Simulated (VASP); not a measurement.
# Re2W (I4/mmm) in VASP: single point with PBEsol

Aim: the single point of Re2W with PBEsol.

Program: VASP 6.6.1. These are calculated values, not measurements. Logs are shortened: lines on timing, memory, paths and dates and some standing lists are left out, and cuts for length are marked.

## 1. The crystal as given

It takes space group I4/mmm (No. 139, tetragonal). The conventional cell has a = 3.111 Å, b = 3.111 Å, c = 9.334 Å, α = 90.00°, β = 90.00°, γ = 90.00°. W (site symmetry 4/mmm) is surrounded by 8 Re at 2.69 Å. Re (site symmetry 4mm) has 4 W at 2.69 Å and 4 Re at 2.69 Å as nearest neighbours.

The cell was built by a generator and needn't be a form met in nature.

## 2. Single point, PBEsol

Contents of INCAR:

```
  PREC = Accurate
  ENCUT = 520
  EDIFF = 1E-7
  ISMEAR = 0
  SIGMA = 0.1
  LREAL = False
  LASPH = True
  NELM = 100
  ALGO = Normal
  ISIF = 2
  LWAVE = False
  LCHARG = True
  GGA = PS
  LELF = True
  LVHAR = True
  NBANDS = 21
```

Contents of KPOINTS:

```
Automatic mesh
0
Gamma
  6 6 6
```

Contents of POSCAR:

```
Re2W
1.0
    3.1114400000      0.0000000000      0.0000000000
    0.0000000000      3.1114400000      0.0000000000
    1.5557200000      1.5557200000      4.6671500000
W Re
1 2
Direct
    0.0000000000      0.0000000000      0.0000000000
    0.6666666700      0.6666666700      0.6666666700
    0.3333333300      0.3333333300      0.3333333300
```

Potentials or basis: VASP PAW PBE potentials, release 64 (W_sv, Re).

On the command line:

```console
$ cat potpaw_PBE.64/W_sv/POTCAR potpaw_PBE.64/Re/POTCAR > POTCAR
$ mpirun -np 1 vasp_std > vasp.out
```

OUTCAR:

```text
PREC = Accurate
   ENCUT = 520
   EDIFF = 1E-7
   ISMEAR = 0
   LREAL = False
   LASPH = True
   NELM = 100
   ISIF = 2
   GGA = PS

 ion  position               nearest neighbor table
   1  0.000  0.000  0.000-   2 2.69   3 2.69   2 2.69   2 2.69   3 2.69   3 2.69   2 2.69   3 2.69
                             3 3.11   2 3.11
   2  0.667  0.667  0.667-   1 2.69   3 2.69   1 2.69   1 2.69   1 2.69   3 2.69   3 2.69   3 2.69
                             3 3.11   1 3.11
   3  0.333  0.333  0.333-   1 2.69   2 2.69   1 2.69   1 2.69   1 2.69   2 2.69   2 2.69   2 2.69
                             2 3.11   1 3.11

  LATTYP: Found a body centered tetragonal cell.
 ALAT       =     3.1114400000
 C/A-ratio  =     2.9999935721

  Lattice vectors:

 A1 = (   1.5557200000,  -1.5557200000,  -4.6671500000)
 A2 = (  -1.5557200000,   1.5557200000,  -4.6671500000)
 A3 = (   1.5557200000,   1.5557200000,   4.6671500000)

Analysis of symmetry for initial positions (statically):
=====================================================================
 Subroutine PRICEL returns:
 Original cell was already a primitive cell.

 Routine SETGRP: Setting up the symmetry group for a
 body centered tetragonal supercell.

 Subroutine GETGRP returns: Found 16 space group operations
 (whereof 16 operations were pure point group operations)
 out of a pool of 16 trial point group operations.

The static configuration has the point symmetry D_4h.

Analysis of symmetry for dynamics (positions and initial velocities):
=====================================================================
 Subroutine PRICEL returns:
 Original cell was already a primitive cell.

 Routine SETGRP: Setting up the symmetry group for a
 body centered tetragonal supercell.

 Subroutine GETGRP returns: Found 16 space group operations
 (whereof 16 operations were pure point group operations)
 out of a pool of 16 trial point group operations.

The dynamic configuration has the point symmetry D_4h.

 Subroutine INISYM returns: Found 16 space group operations
 (whereof 16 operations are pure point group operations),
 and found     1 'primitive' translations

----------------------------------------------------------------------------------------

                                     Primitive cell

  volume of cell :      45.1830

  direct lattice vectors                    reciprocal lattice vectors
     3.111440000  0.000000000  0.000000000     0.321394595  0.000000000 -0.107131761
     0.000000000  3.111440000  0.000000000     0.000000000  0.321394595 -0.107131761
     1.555720000  1.555720000  4.667150000     0.000000000  0.000000000  0.214263523

  length of vectors
     3.111440000  3.111440000  5.159730474     0.338779722  0.338779722  0.214263523

  position of ions in fractional coordinates (direct lattice)
     0.000000000  0.000000000  0.000000000
     0.666666670  0.666666670  0.666666670
     0.333333330  0.333333330  0.333333330

  ion indices of the primitive-cell ions
   primitive index   ion index
                 1           1
                 2           2
                 3           3

----------------------------------------------------------------------------------------

 KPOINTS: Automatic mesh

Automatic generation of k-mesh.
 Grid dimensions read from file:
 generate k-points for:    6    6    6

 Generating k-lattice:

  Cartesian coordinates                     Fractional coordinates (reciprocal lattice)
     0.053565766  0.000000000 -0.017855294     0.166666667  0.000000000  0.000000000
     0.000000000  0.053565766 -0.017855294     0.000000000  0.166666667  0.000000000
     0.000000000  0.000000000  0.035710587     0.000000000  0.000000000  0.166666667

  Length of vectors
     0.056463287  0.056463287  0.035710587

  Shift w.r.t. Gamma in fractional coordinates (k-lattice)
     0.000000000  0.000000000  0.000000000

 Subroutine IBZKPT returns following result:
 ===========================================

 Found     30 irreducible k-points:

 Following reciprocal coordinates:
            Coordinates               Weight
  0.000000  0.000000  0.000000      1.000000
  0.166667  0.000000  0.000000      8.000000
  0.333333  0.000000  0.000000      8.000000
  0.500000  0.000000  0.000000      4.000000
  0.166667  0.166667  0.000000      8.000000
  0.333333  0.166667  0.000000     16.000000
[... 16 lines left out ...]
 -0.333333 -0.333333  0.166667      4.000000
 -0.166667 -0.333333  0.166667     16.000000
 [... further k-points ...]
   k-points           NKPTS =     30   k-points in BZ     NKDIM =     30   number of bands    NBANDS=     21
   number of dos      NEDOS =    301   number of ions     NIONS =      3
   total plane-waves  NPLWV =  23040
   dimension x,y,z NGX =    24 NGY =   24 NGZ =   40
   dimension x,y,z NGXF=    48 NGYF=   48 NGZF=   80
   ions per type =               1   2
   NGX,Y,Z   is equivalent  to a cutoff of  12.82, 12.82, 12.89 a.u.
   NGXF,Y,Z  is equivalent  to a cutoff of  25.65, 25.65, 25.78 a.u.
 SYSTEM =  unknown system
   PREC   = accura    normal or accurate (medium, high low for compatibility)
   ISTART =      0    job   : 0-new  1-cont  2-samecut
   ICHARG =      2    charge: 1-file 2-atom 10-const
   ISPIN  =      1    spin polarized calculation?
   LNONCOLLINEAR =      F non collinear calculations
   LSORBIT =      F    spin-orbit coupling
   LASPH  =      T    aspherical Exc in radial PAW
   ENCUT  =  520.0 eV  38.22 Ry    6.18 a.u.   5.79  5.79  9.59*2*pi/ulx,y,z
   NELM   =    100;   NELMIN=  2; NELMDL= -5     # of ELM steps
   EDIFF  = 0.1E-06   stopping-criterion for ELM
   LREAL  =      F    real-space projection
   EDIFFG = 0.1E-05   stopping-criterion for IOM
   NSW    =      0    number of steps for IOM
   IBRION =     -1    ionic relax: 0-MD 1-quasi-New 2-CG
   NFREE  =      0    steps in history (QN), initial steepest desc. (CG)
   ISIF   =      2    stress and relaxation
   ISYM   =      2    0-nonsym 1-usesym 2-fastsym
   POTIM  = 0.5000    time-step for ionic-motion
   TEBEG  =    0.0;   TEEND  =   0.0 temperature during run
   PSTRESS=    0.0 pullay stress
   NELECT =      28.0000    total number of electrons
   NUPDOWN=      -1.0000    fix difference up-down
   EMIN   =  10.00;   EMAX   =-10.00  energy-range for DOS
   EFERMI =   0.00;   METHOD = LEGACY
   ISMEAR =     0;   SIGMA  =   0.10  broadening in eV -4-tet -1-fermi 0-gaus
   EFERMI_NEDOS =   21; number of points for ismear=-14 and -15
   IALGO  =     38    algorithm
   IMIX   =      4    mixing-type and parameters
     AMIX     =   0.40;   BMIX     =  1.00
     AMIX_MAG =   1.60;   BMIX_MAG =  1.00
  volume/ion in A,a.u.               =      15.06       101.64
  Fermi-wavevector in a.u.,A,eV,Ry     =   1.395734  2.637555 26.505145  1.948073
  Thomas-Fermi vector in A             =   2.519157
   LORBIT       =      0    0 simple, 1 ext, 2 COOP (PROOUT), +10 PAW based schemes
   GGA     = PS    functional components
   LHFCALC =     F    Hartree Fock is set to
   AEXX    =    0.0000 exact exchange contribution
   IVDW    =     0    specifies the selected vdW correction
   LEPSILON=     F    determine dielectric tensor
   LRPA    =     F    only Hartree local field effects (RPA)
 non-spin polarized calculation
 Gauss-broadening in eV      SIGMA  =   0.10
  energy-cutoff  :      520.00
  volume of cell :       45.18
 maximum number of plane-waves:      1234
   NGX = 11   NGY = 11   NGZ = 19

 number of electron      28.0000004 magnetization

 Free energy of the ion-electron system (eV)
  ---------------------------------------------------
  ext. energy  EPLUGINS =         0.00000000
  ---------------------------------------------------
  free energy    TOTEN  =       -39.99636156 eV

  energy without entropy =      -39.98785046  energy(sigma->0) =      -39.99210601

 E-fermi :   9.7027     XC(G=0): -13.8116

 val. band max:        9.7001525460   @ k =  -0.1667   0.0000   0.3333
 cond. band min:       9.7686488315   @ k =   0.3333   0.1667   0.0000
 fundamental gap:      0.0684962855
 Fermi energy:         9.7026791569

 k-point     1 :       0.0000    0.0000    0.0000
  band No.  band energies     occupation
      1     -64.6614      2.00000
      2     -28.9598      2.00000
      3     -28.7700      2.00000
      4     -28.7700      2.00000
      5      -0.8369      2.00000
      6       4.0561      2.00000
[... 13 lines left out ...]
     20      12.2627      0.00000
     21      12.7894      0.00000

 k-point     2 :       0.1667    0.0000    0.0000
  band No.  band energies     occupation
      1     -64.6585      2.00000
      2     -28.9522      2.00000
      3     -28.8390      2.00000
      4     -28.7656      2.00000
      5      -0.0974      2.00000
      6       3.8555      2.00000
[... 13 lines left out ...]
     20      13.5384      0.00000
     21      13.7716      0.00000

 k-point     3 :       0.3333    0.0000    0.0000
  band No.  band energies     occupation
      1     -64.6527      2.00000
      2     -28.9741      2.00000
      3     -28.9366      2.00000
      4     -28.7567      2.00000
      5       1.7523      2.00000
      6       2.9808      2.00000
[... 13 lines left out ...]
     20      13.9151      0.00000
     21      14.2252      0.00000

 k-point     4 :       0.5000    0.0000    0.0000
  band No.  band energies     occupation
      1     -64.6498      2.00000
      2     -29.0403      2.00000
      3     -28.9287      2.00000
      4     -28.7522      2.00000
      5       2.4423      2.00000
      6       3.3850      2.00000
[... 13 lines left out ...]
     20      12.1872      0.00000
     21      13.0868      0.00000

 k-point     5 :       0.1667    0.1667    0.0000
  band No.  band energies     occupation
      1     -64.6557      2.00000
      2     -28.9465      2.00000
      3     -28.8356      2.00000
      4     -28.8315      2.00000
      5       0.6906      2.00000
      6       4.0999      2.00000
[... 13 lines left out ...]
     20      12.5503      0.00000
     21      14.5896      0.00000

 k-point     6 :       0.3333    0.1667    0.0000
  band No.  band energies     occupation
      1     -64.6501      2.00000
      2     -28.9674      2.00000
      3     -28.9331      2.00000
      4     -28.8231      2.00000
      5       2.3637      2.00000
      6       3.3823      2.00000
[... 13 lines left out ...]
     20      12.3437      0.00000
     21      15.5263      0.00000

 k-point     7 :       0.5000    0.1667    0.0000
  band No.  band energies     occupation
      1     -64.6474      2.00000
      2     -29.0331      2.00000
      3     -28.9259      2.00000
      4     -28.8181      2.00000
      5       3.1399      2.00000
      6       3.5967      2.00000
[... 13 lines left out ...]
     20      13.2951      0.00000
     21      14.4333      0.00000
[... 291 lines left out ...]
      1     -64.6424      2.00000
      2     -29.0188      2.00000
      3     -28.9478      2.00000
      4     -28.9205      2.00000
      5       3.3605      2.00000
      6       3.3946      2.00000
[... 13 lines left out ...]
     20      15.4409      0.00000
     21      15.5993      0.00000

 k-point    21 :       0.5000    0.5000    0.1667
  band No.  band energies     occupation
      1     -64.6399      2.00000
      2     -29.0118      2.00000
      3     -29.0115      2.00000
      4     -28.9178      2.00000
      5       2.7514      2.00000
      6       3.5923      2.00000
[... 13 lines left out ...]
     20      15.4274      0.00000
     21      15.9707      0.00000

 k-point    22 :      -0.1667    0.5000    0.1667
  band No.  band energies     occupation
      1     -64.6474      2.00000
      2     -29.0330      2.00000
      3     -28.9260      2.00000
      4     -28.8181      2.00000
      5       3.3359      2.00000
      6       3.3848      2.00000
[... 13 lines left out ...]
     20      12.9210      0.00000
     21      15.5230      0.00000

 k-point    23 :      -0.3333   -0.3333    0.1667
  band No.  band energies     occupation
      1     -64.6449      2.00000
      2     -28.9567      2.00000
      3     -28.9519      2.00000
      4     -28.9258      2.00000
      5       3.4366      2.00000
      6       4.5283      2.00000
[... 13 lines left out ...]
     20      14.9929      0.00000
     21      15.7219      0.00000

 k-point    24 :      -0.1667   -0.3333    0.1667
  band No.  band energies     occupation
      1     -64.6500      2.00000
      2     -28.9670      2.00000
      3     -28.9346      2.00000
      4     -28.8230      2.00000
      5       2.8571      2.00000
      6       3.1942      2.00000
[... 13 lines left out ...]
     20      13.0163      0.00000
     21      14.2182      0.00000

 [... further k-points ...]

------------------------ aborting loop because EDIFF is reached ----------------------------------------

  FORCE on cell =-STRESS in cart. coord.  units (eV):
  Direction    XX          YY          ZZ          XY          YZ          ZX
  --------------------------------------------------------------------------------------
  -------------------------------------------------------------------------------------
  Total       -0.0842842     -0.0842842     -0.8273079      0.0000000      0.0000000     -0.0000000
  in kB       -2.9886977     -2.9886977    -29.3361496      0.0000000      0.0000000     -0.0000000
  external PRESSURE =     -11.7711817 kB  Pullay stress =       0.0000000 kB

 VOLUME and BASIS-vectors are now :
 -----------------------------------------------------------------------------
  energy-cutoff  :      520.00
  volume of cell :       45.18
      direct lattice vectors                 reciprocal lattice vectors
     3.111440000  0.000000000  0.000000000     0.321394595  0.000000000 -0.107131761
     0.000000000  3.111440000  0.000000000     0.000000000  0.321394595 -0.107131761
     1.555720000  1.555720000  4.667150000     0.000000000  0.000000000  0.214263523

 POSITION                                       TOTAL-FORCE (eV/Angst)
 -----------------------------------------------------------------------------------
      0.00000      0.00000      0.00000        -0.000000     -0.000000      0.000000
      3.11144      3.11144      3.11143         0.000000      0.000000      0.632800
      1.55572      1.55572      1.55572         0.000000      0.000000     -0.632800
 -----------------------------------------------------------------------------------
    total drift:                               -0.000000     -0.000000     -0.000000

  FREE ENERGIE OF THE ION-ELECTRON SYSTEM (eV)
  ---------------------------------------------------
  free  energy   TOTEN  =       -39.9963615553 eV

  energy  without entropy=      -39.9878504601  energy(sigma->0) =      -39.99210601
```

Run time: 14 s. Hardware: 1 thread of Intel Xeon 6975P-C (Granite Rapids), shared host; peak memory 0.17 GiB.

What came out:

```yaml
Free_energy: -39.9964 eV
Pressure: -1.2 GPa
Largest_force: 0.633 eV/Å
Band_gap_on_the_k_mesh: none (metal or under the smearing width)
```

Forces in eV/Å, atoms in the order of the input:
```
W    0.000  0.000  0.000
Re   0.000  0.000  0.633
Re   0.000  0.000 -0.633
```

Stress tensor (GPa, compression positive):
```
-0.30  0.00  0.00
 0.00 -0.30  0.00
 0.00  0.00 -2.93
```

Caveat: the PAW data sets were made with another functional, which shifts forces and pressure a little. Spin-orbit coupling is left out, which matters for the levels of Re, W.
